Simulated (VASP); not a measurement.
Data:

```yaml
crystal:
  lattice:
    - [1.37932, -2.37717, 0.00000]
    - [1.37932, 2.37717, 0.00000]
    - [0.00000, 0.00000, 4.39742]
  atoms:
    - { symbol: Tc, position: [0.33228, 0.66772, 0.25000] }
    - { symbol: Tc, position: [0.66772, 0.33228, 0.75000] }
```

Calculation: PBE GGA, VASP's PBE PAW potentials (set 64) (plane waves; VASP). Numerical set-up: 480 eV cut-off, 14×14×8 Γ-centred mesh, first-order Methfessel-Paxton smearing of 0.10 eV, potentials Tc_pv.

Question: Predict the energy per atom (σ→0), band gap (on the k-mesh) with the smallest direct gap where there is one.

Answer: 
| Item | Value |
|---|---|
| band gap (on the k-mesh) | none (metal, semimetal or under 0.01 eV) |
| energy per atom (σ→0) | -10.350 eV/atom |

The absolute energy has meaning only against runs of the same code, potentials and settings.

The compound is Tc in the hcp structure. This cell was strained or had an atom moved on purpose. Symmetry was kept, so distortions that lower it aren't found.
